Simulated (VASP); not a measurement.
# ZrGe (Fm-3m) in VASP: a series of runs

The runs below take ZrGe through single point, with PBE, revPBE, PBE+U.

All numbers are computed with VASP 6.6.1; they aren't measurements. Logs are shortened: lines on timing, memory, paths and dates and some standing lists are left out, and cuts for length are marked.

### Step 1. The cell of the first run

The structure is cubic, space group Fm-3m (No. 225). The conventional cell has a = 5.268 Å, b = 5.268 Å, c = 5.268 Å, α = 90.00°, β = 90.00°, γ = 90.00°. Zr (site symmetry m-3m) has 6 Ge at 2.63 Å within 3.5 Å. Ge (site symmetry m-3m) has 6 Zr at 2.63 Å within 3.5 Å.

### Step 2. Single point, PBE

Contents of INCAR:

```
PREC = Accurate
ENCUT = 500
EDIFF = 1E-6
ISMEAR = -1
SIGMA = 0.1
LREAL = False
LASPH = True
NELM = 120
ALGO = Normal
ISIF = 2
LWAVE = False
LCHARG = False
GGA = PE
NBANDS = 20
GGA_COMPAT = False
```

Contents of KPOINTS:

```
Automatic mesh
0
Gamma
  6 6 6
```

Contents of POSCAR:

```
ZrGe
1.0
    0.0000000000      2.6340950000      2.6340950000
    2.6340950000      0.0000000000      2.6340950000
    2.6340950000      2.6340950000      0.0000000000
Zr Ge
1 1
Direct
    0.0000000000      0.0000000000      0.0000000000
    0.5000000000      0.5000000000      0.5000000000
```

Potentials or basis: VASP PAW PBE potentials, release 64 (Zr_sv, Ge_d).

The run is started by

```
cat potpaw_PBE.64/Zr_sv/POTCAR potpaw_PBE.64/Ge_d/POTCAR > POTCAR
mpirun -np 1 vasp_std > vasp.out
```

OUTCAR:

```text
PREC = Accurate
   ENCUT = 500
   EDIFF = 1E-6
   ISMEAR = -1
   LREAL = False
   LASPH = True
   NELM = 120
   ISIF = 2
   GGA = PE

 ion  position               nearest neighbor table
   1  0.000  0.000  0.000-   2 2.63   2 2.63   2 2.63   2 2.63   2 2.63   2 2.63
   2  0.500  0.500  0.500-   1 2.63   1 2.63   1 2.63   1 2.63   1 2.63   1 2.63

  LATTYP: Found a face centered cubic cell.
 ALAT       =     5.2681900000

  Lattice vectors:

 A1 = (   0.0000000000,   2.6340950000,   2.6340950000)
 A2 = (   2.6340950000,   0.0000000000,   2.6340950000)
 A3 = (   2.6340950000,   2.6340950000,   0.0000000000)

Analysis of symmetry for initial positions (statically):
=====================================================================
 Subroutine PRICEL returns:
 Original cell was already a primitive cell.

 Routine SETGRP: Setting up the symmetry group for a
 face centered cubic supercell.

 Subroutine GETGRP returns: Found 48 space group operations
 (whereof 48 operations were pure point group operations)
 out of a pool of 48 trial point group operations.

The static configuration has the point symmetry O_h .

Analysis of symmetry for dynamics (positions and initial velocities):
=====================================================================
 Subroutine PRICEL returns:
 Original cell was already a primitive cell.

 Routine SETGRP: Setting up the symmetry group for a
 face centered cubic supercell.

 Subroutine GETGRP returns: Found 48 space group operations
 (whereof 48 operations were pure point group operations)
 out of a pool of 48 trial point group operations.

The dynamic configuration has the point symmetry O_h .

 Subroutine INISYM returns: Found 48 space group operations
 (whereof 48 operations are pure point group operations),
 and found     1 'primitive' translations

----------------------------------------------------------------------------------------

                                     Primitive cell

  volume of cell :      36.5531

  direct lattice vectors                    reciprocal lattice vectors
     0.000000000  2.634095000  2.634095000    -0.189818515  0.189818515  0.189818515
     2.634095000  0.000000000  2.634095000     0.189818515 -0.189818515  0.189818515
     2.634095000  2.634095000  0.000000000     0.189818515  0.189818515 -0.189818515

  length of vectors
     3.725172874  3.725172874  3.725172874     0.328775311  0.328775311  0.328775311

  position of ions in fractional coordinates (direct lattice)
     0.000000000  0.000000000  0.000000000
     0.500000000  0.500000000  0.500000000

  ion indices of the primitive-cell ions
   primitive index   ion index
                 1           1
                 2           2

----------------------------------------------------------------------------------------

 KPOINTS: Automatic mesh

Automatic generation of k-mesh.
 Grid dimensions read from file:
 generate k-points for:    6    6    6

 Generating k-lattice:

  Cartesian coordinates                     Fractional coordinates (reciprocal lattice)
    -0.031636419  0.031636419  0.031636419     0.166666667  0.000000000  0.000000000
     0.031636419 -0.031636419  0.031636419     0.000000000  0.166666667  0.000000000
     0.031636419  0.031636419 -0.031636419     0.000000000  0.000000000  0.166666667

  Length of vectors
     0.054795885  0.054795885  0.054795885

  Shift w.r.t. Gamma in fractional coordinates (k-lattice)
     0.000000000  0.000000000  0.000000000

 Subroutine IBZKPT returns following result:
 ===========================================

 Found     16 irreducible k-points:

 Following reciprocal coordinates:
            Coordinates               Weight
  0.000000  0.000000  0.000000      1.000000
  0.166667  0.000000  0.000000      8.000000
  0.333333  0.000000  0.000000      8.000000
  0.500000  0.000000  0.000000      4.000000
  0.166667  0.166667  0.000000      6.000000
  0.333333  0.166667  0.000000     24.000000
[... 8 lines left out ...]
 -0.333333  0.333333  0.166667     24.000000
 -0.333333  0.500000  0.166667     12.000000
   k-points           NKPTS =     16   k-points in BZ     NKDIM =     16   number of bands    NBANDS=     20
   number of dos      NEDOS =    301   number of ions     NIONS =      2
   total plane-waves  NPLWV =  21952
   dimension x,y,z NGX =    28 NGY =   28 NGZ =   28
   dimension x,y,z NGXF=    56 NGYF=   56 NGZF=   56
   ions per type =               1   1
   NGX,Y,Z   is equivalent  to a cutoff of  12.50, 12.50, 12.50 a.u.
   NGXF,Y,Z  is equivalent  to a cutoff of  24.99, 24.99, 24.99 a.u.
 SYSTEM =  unknown system
   PREC   = accura    normal or accurate (medium, high low for compatibility)
   ISTART =      0    job   : 0-new  1-cont  2-samecut
   ICHARG =      2    charge: 1-file 2-atom 10-const
   ISPIN  =      1    spin polarized calculation?
   LNONCOLLINEAR =      F non collinear calculations
   LSORBIT =      F    spin-orbit coupling
   LASPH  =      T    aspherical Exc in radial PAW
   ENCUT  =  500.0 eV  36.75 Ry    6.06 a.u.   6.79  6.79  6.79*2*pi/ulx,y,z
   NELM   =    120;   NELMIN=  2; NELMDL= -5     # of ELM steps
   EDIFF  = 0.1E-05   stopping-criterion for ELM
   LREAL  =      F    real-space projection
   EDIFFG = 0.1E-04   stopping-criterion for IOM
   NSW    =      0    number of steps for IOM
   IBRION =     -1    ionic relax: 0-MD 1-quasi-New 2-CG
   NFREE  =      0    steps in history (QN), initial steepest desc. (CG)
   ISIF   =      2    stress and relaxation
   ISYM   =      2    0-nonsym 1-usesym 2-fastsym
   POTIM  = 0.5000    time-step for ionic-motion
   TEBEG  =    0.0;   TEEND  =   0.0 temperature during run
   PSTRESS=    0.0 pullay stress
   NELECT =      26.0000    total number of electrons
   NUPDOWN=      -1.0000    fix difference up-down
   EMIN   =  10.00;   EMAX   =-10.00  energy-range for DOS
   EFERMI =   0.00;   METHOD = LEGACY
   ISMEAR =    -1;   SIGMA  =   0.10  broadening in eV -4-tet -1-fermi 0-gaus
   EFERMI_NEDOS =   21; number of points for ismear=-14 and -15
   IALGO  =     38    algorithm
   IMIX   =      4    mixing-type and parameters
     AMIX     =   0.40;   BMIX     =  1.00
     AMIX_MAG =   1.60;   BMIX_MAG =  1.00
  volume/ion in A,a.u.               =      18.28       123.34
  Fermi-wavevector in a.u.,A,eV,Ry     =   1.461362  2.761574 29.056320  2.135579
  Thomas-Fermi vector in A             =   2.577703
   LORBIT       =      0    0 simple, 1 ext, 2 COOP (PROOUT), +10 PAW based schemes
   GGA     = PE    functional components
   LHFCALC =     F    Hartree Fock is set to
   AEXX    =    0.0000 exact exchange contribution
   IVDW    =     0    specifies the selected vdW correction
   LEPSILON=     F    determine dielectric tensor
   LRPA    =     F    only Hartree local field effects (RPA)
 non-spin polarized calculation
  energy-cutoff  :      500.00
  volume of cell :       36.55
 maximum number of plane-waves:       941
   NGX = 13   NGY = 13   NGZ = 13

 number of electron      26.0000013 magnetization

 Free energy of the ion-electron system (eV)
  ---------------------------------------------------
  ext. energy  EPLUGINS =         0.00000000
  ---------------------------------------------------
  free energy    TOTEN  =       -14.32453553 eV

  energy without entropy =      -14.30915895  energy(sigma->0) =      -14.31684724

 E-fermi :   9.2530     XC(G=0): -11.7793

 val. band max:        9.2282534538   @ k =   0.3333   0.3333   0.0000
 cond. band min:       9.3871350336   @ k =   0.0000   0.0000   0.0000
 fundamental gap:      0.1588815798
 Fermi energy:         9.2530131868

 k-point     1 :       0.0000    0.0000    0.0000
  band No.  band energies     occupation
      1     -39.4531      2.00000
      2     -17.4573      2.00000
      3     -17.4573      2.00000
      4     -17.4573      2.00000
      5     -14.6648      2.00000
      6     -14.6648      2.00000
[... 12 lines left out ...]
     19      17.1367      0.00000
     20      17.3779      0.00000

 k-point     2 :       0.1667    0.0000    0.0000
  band No.  band energies     occupation
      1     -39.4468      2.00000
      2     -17.5396      2.00000
      3     -17.4831      2.00000
      4     -17.4831      2.00000
      5     -14.6389      2.00000
      6     -14.6389      2.00000
[... 12 lines left out ...]
     19      18.1035      0.00000
     20      18.9140      0.00000

 k-point     3 :       0.3333    0.0000    0.0000
  band No.  band energies     occupation
      1     -39.4342      2.00000
      2     -17.6994      2.00000
      3     -17.5333      2.00000
      4     -17.5333      2.00000
      5     -14.6052      2.00000
      6     -14.6052      2.00000
[... 12 lines left out ...]
     19      17.0740      0.00000
     20      19.7646      0.00000

 k-point     4 :       0.5000    0.0000    0.0000
  band No.  band energies     occupation
      1     -39.4278      2.00000
      2     -17.7769      2.00000
      3     -17.5577      2.00000
      4     -17.5577      2.00000
      5     -14.6007      2.00000
      6     -14.6007      2.00000
[... 12 lines left out ...]
     19      17.7041      0.00000
     20      19.3856      0.00000

 k-point     5 :       0.1667    0.1667    0.0000
  band No.  band energies     occupation
      1     -39.4448      2.00000
      2     -17.5642      2.00000
      3     -17.4851      2.00000
      4     -17.4851      2.00000
      5     -14.6625      2.00000
      6     -14.6153      2.00000
[... 12 lines left out ...]
     19      18.5991      0.00000
     20      20.1166      0.00000
[... 169 lines left out ...]
      6     -14.6511      2.00000
[... 12 lines left out ...]
     19      16.6689      0.00000
     20      22.1864      0.00000

 k-point    14 :       0.5000    0.3333    0.1667
  band No.  band energies     occupation
      1     -39.4264      2.00000
      2     -17.6994      2.00000
      3     -17.5752      2.00000
      4     -17.5643      2.00000
      5     -14.6348      2.00000
      6     -14.6096      2.00000
[... 12 lines left out ...]
     19      18.6427      0.00000
     20      19.7262      0.00000

 k-point    15 :      -0.3333    0.3333    0.1667
  band No.  band energies     occupation
      1     -39.4224      2.00000
      2     -17.6938      2.00000
      3     -17.6215      2.00000
      4     -17.5821      2.00000
      5     -14.6316      2.00000
      6     -14.6016      2.00000
[... 12 lines left out ...]
     19      18.1549      0.00000
     20      20.5818      0.00000

 k-point    16 :      -0.3333    0.5000    0.1667
  band No.  band energies     occupation
      1     -39.4207      2.00000
      2     -17.6816      2.00000
      3     -17.6029      2.00000
      4     -17.6004      2.00000
      5     -14.6522      2.00000
      6     -14.6111      2.00000
[... 12 lines left out ...]
     19      18.9599      0.00000
     20      20.9720      0.00000

------------------------ aborting loop because EDIFF is reached ----------------------------------------

  FORCE on cell =-STRESS in cart. coord.  units (eV):
  Direction    XX          YY          ZZ          XY          YZ          ZX
  --------------------------------------------------------------------------------------
  -------------------------------------------------------------------------------------
  Total        3.7497693      3.7497693      3.7497693      0.0000000      0.0000000     -0.0000000
  in kB      164.3579927    164.3579927    164.3579927      0.0000000      0.0000000     -0.0000000
  external PRESSURE =     164.3579927 kB  Pullay stress =       0.0000000 kB

 VOLUME and BASIS-vectors are now :
 -----------------------------------------------------------------------------
  energy-cutoff  :      500.00
  volume of cell :       36.55
      direct lattice vectors                 reciprocal lattice vectors
     0.000000000  2.634095000  2.634095000    -0.189818515  0.189818515  0.189818515
     2.634095000  0.000000000  2.634095000     0.189818515 -0.189818515  0.189818515
     2.634095000  2.634095000  0.000000000     0.189818515  0.189818515 -0.189818515

 POSITION                                       TOTAL-FORCE (eV/Angst)
 -----------------------------------------------------------------------------------
      0.00000      0.00000      0.00000         0.000000      0.000000      0.000000
      2.63409      2.63409      2.63409        -0.000000     -0.000000     -0.000000
 -----------------------------------------------------------------------------------
    total drift:                                0.000000      0.000000      0.000000

  FREE ENERGIE OF THE ION-ELECTRON SYSTEM (eV)
  ---------------------------------------------------
  free  energy   TOTEN  =       -14.3245355338 eV

  energy  without entropy=      -14.3091589457  energy(sigma->0) =      -14.31684724
```

It took 33 s on 1 thread of AMD EPYC 7R13, shared host; peak memory 0.13 GiB.

Results:

| Item | Value |
| --- | --- |
| Free energy | -14.3245 eV |
| Pressure | 16.4 GPa |
| Band gap on the k mesh | zero (band 13 reaches 9.71 eV, above the bottom of band 14 at 9.06 eV) |

### Step 3. Single point, PBE

Contents of INCAR:

```
SYSTEM = ZrGe
ALGO = Normal ; EDIFF = 1E-6
ENCUT = 500 ; GGA = PE
GGA_COMPAT = .FALSE. ; ISIF = 2
ISMEAR = -1 ; LASPH = .TRUE.
LCHARG = .FALSE. ; LREAL = .FALSE.
LWAVE = .FALSE. ; NBANDS = 20
NELM = 120 ; PREC = Accurate
SIGMA = 0.1
```

Contents of KPOINTS:

```
k-points
0
G
  6 6 6
  0 0 0
```

POSCAR is that of step 2.

Potentials or basis: VASP PAW PBE potentials, release 64 (Zr_sv, Ge_d).

The run is started by

```
cat potpaw_PBE.64/Zr_sv/POTCAR potpaw_PBE.64/Ge_d/POTCAR > POTCAR
mpirun -np 1 vasp_std > vasp.out
```

Wall time 34 s (1 thread of AMD EPYC 7R13, shared host); peak memory 0.13 GiB.

The run converged. Its results:

```yaml
Free_energy: -14.3245 eV
Pressure: 16.4 GPa
Band_gap_on_the_k_mesh: zero (band 13 reaches 9.71 eV, above the bottom of band 14 at 9.06 eV)
```

Levels at points of the mesh, in eV from the Fermi level:
| k point | band 11 | band 12 | band 13 | band 14 | band 15 | band 16 |
| --- | --- | --- | --- | --- | --- | --- |
| (0.00, 0.00, 0.00) | 0.13 | 0.13 | 0.13 | 1.10 | 1.10 | 2.63 |
| (0.50, 0.00, 0.00) | -5.27 | -2.41 | -2.41 | 2.69 | 2.69 | 3.79 |
| (0.50, 0.50, 0.00) | -2.86 | -1.96 | 0.45 | 0.45 | 2.25 | 3.49 |

(Part 1 of 2 ends here.)
